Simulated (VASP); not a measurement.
Method: PBEsol GGA, VASP's PBE PAW potentials (set 64) (plane waves; VASP).

VASP input:

**KPOINTS**
```
Automatic mesh
0
Gamma
9 9 5
0 0 0
```

POSCAR:
```
ZnO
1.0
  3.2373500000   0.0000000000   0.0000000000
 -1.6186750000   2.8036270000   0.0000000000
  0.0000000000   0.0000000000   5.2220600000
Zn O
2 2
direct
  0.6666670000   0.3333330000   0.4703725000
  0.3333330000   0.6666670000  -0.0296275000
  0.6666670000   0.3333330000   0.9099375000
  0.3333330000   0.6666670000   0.4099375000
```

**INCAR**
```
LMAXMIX  =  4   # l cut-off of mixed one-centre charges
SIGMA  =  0.01   # width (eV)
LASPH  =  T
LCALCPOL  =  T
LWAVE  =  F
GGA  =  PS   # PBEsol
DIPOL  =  0.123 0.137 0.151
ENCUT  =  520   # plane-wave cut-off (eV)
PREC  =  Accurate
ALGO  =  Normal
ISIF  =  2   # forces and stress, cell fixed
SYSTEM  =  ZnO
LREAL  =  F
NELM  =  100   # most electronic steps
EDIFF  =  1E-7   # SCF stop (eV)
LCHARG  =  F
ISMEAR  =  0   # Gaussian
```

POTCAR, in this order: Zn O (PBE.64 set). Program: vasp_std.

What VASP printed:

**OSZICAR**
```
       N       E                     dE             d eps       ncg     rms          rms(c)
DAV:   1     0.283158370443E+03    0.28316E+03   -0.18901E+04  1600   0.239E+03
DAV:   2     0.836061827650E+01   -0.27480E+03   -0.26391E+03  1662   0.442E+02
DAV:   3    -0.214288627200E+02   -0.29789E+02   -0.29232E+02  1854   0.153E+02
DAV:   4    -0.220276849026E+02   -0.59882E+00   -0.59799E+00  1776   0.230E+01
DAV:   5    -0.220322657797E+02   -0.45809E-02   -0.45807E-02  1836   0.195E+00    0.157E+01
DAV:   6    -0.189843699232E+02    0.30479E+01   -0.10588E+01  2934   0.745E+01    0.101E+01
DAV:   7    -0.191395494966E+02   -0.15518E+00   -0.25825E+00  1622   0.189E+01    0.587E+00
DAV:   8    -0.191493035655E+02   -0.97541E-02   -0.79239E-01  2306   0.840E+00    0.186E+00
DAV:   9    -0.190908434176E+02    0.58460E-01   -0.16113E-01  2492   0.717E+00    0.404E-01
DAV:  10    -0.190928915707E+02   -0.20482E-02   -0.52908E-02  1626   0.175E+00    0.144E-01
DAV:  11    -0.190928125851E+02    0.78986E-04   -0.19305E-03  2156   0.609E-01    0.404E-02
DAV:  12    -0.190928396805E+02   -0.27095E-04   -0.14069E-04  2452   0.255E-01    0.241E-02
DAV:  13    -0.190928379869E+02    0.16936E-05   -0.25530E-05  2154   0.792E-02    0.953E-03
DAV:  14    -0.190928384114E+02   -0.42455E-06   -0.49514E-06  1758   0.267E-02    0.503E-03
DAV:  15    -0.190928379070E+02    0.50442E-06   -0.10543E-06  1996   0.960E-03    0.984E-04
DAV:  16    -0.190928378457E+02    0.61284E-07   -0.12649E-07  1026   0.430E-03
   1 F= -.19092838E+02 E0= -.19092838E+02  d E =-.177257E-71
```

OUTCAR:
```
------------------------ aborting loop because EDIFF is reached ----------------------------------------
  FORCE on cell =-STRESS in cart. coord.  units (eV):
  Direction    XX          YY          ZZ          XY          YZ          ZX
  --------------------------------------------------------------------------------------
  Total        2.7247385      2.7247379     -1.6405639      0.0000000     -0.0000000      0.0000000
  in kB       92.1050979     92.1050755    -55.4564384      0.0000000     -0.0000000      0.0000000
  external PRESSURE =      42.9179117 kB  Pullay stress =       0.0000000 kB
  volume of cell :       47.40
      direct lattice vectors                 reciprocal lattice vectors
     3.237350000  0.000000000  0.000000000     0.308894621  0.178340414  0.000000000
    -1.618675000  2.803627000  0.000000000     0.000000000  0.356680828  0.000000000
     0.000000000  0.000000000  5.222060000     0.000000000  0.000000000  0.191495310
 POSITION                                       TOTAL-FORCE (eV/Angst)
 -----------------------------------------------------------------------------------
      1.61868      0.93454      2.45631        -0.000000      0.000000      0.629887
     -0.00000      1.86909      5.06734        -0.000000      0.000000      0.629887
      1.61868      0.93454      4.75175         0.000000      0.000000     -0.629887
     -0.00000      1.86909      2.14072         0.000000      0.000000     -0.629887
 -----------------------------------------------------------------------------------
    total drift:                               -0.001356      0.000781     -0.002796
  FREE ENERGIE OF THE ION-ELECTRON SYSTEM (eV)
  ---------------------------------------------------
  free  energy   TOTEN  =       -19.0928378457 eV

  energy  without entropy=      -19.0928378457  energy(sigma->0) =      -19.09283785

            Ionic dipole moment: p[ion]=(    -6.35168   -13.82749     9.25448 ) |e| Angst

 Total electronic dipole moment: p[elc]=(    -0.00001    -0.00000    -5.10706 ) |e| Angst
```
(Selected blocks of OUTCAR.)

The structure comes from a computed database's ZnO entry (P6_3mc); how it stands against other phases isn't given here. It was relaxed first.
